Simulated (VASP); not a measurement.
Input:

```yaml
crystal:
  lattice:
    - [2.25280, -3.87354, 0.00000]
    - [2.25280, 3.87354, 0.00000]
    - [0.00000, 0.00000, 4.61699]
  atoms:
    - { symbol: Ga, position: [0.15570, 0.84430, 0.91820] }
    - { symbol: Ga, position: [0.34430, 0.65570, 0.41820] }
    - { symbol: Ga, position: [0.65570, 0.34430, 0.58180] }
    - { symbol: Ga, position: [0.85540, 0.16680, 0.08180] }
```

Calculation: PBE GGA, VASP's PBE PAW potentials (set 64) (plane waves; VASP 6.6.1). Settings: 480 eV cut-off, 8×8×6 Γ-centred mesh, first-order Methfessel-Paxton smearing of 0.10 eV, potentials Ga_d.

Question: Estimate the energy per atom (σ→0), largest force, band gap (on the k-mesh) with the smallest direct gap where there is one.

Answer: 
The band gap (on the k-mesh) is none (metal, semimetal or under 0.01 eV) and the energy per atom (σ→0) is -2.902 eV/atom. The largest force is 0.128 eV/Å.

The absolute energy has meaning only against runs of the same code, potentials and settings.

The compound is Ga in the alpha structure. This cell was strained or had an atom moved on purpose.
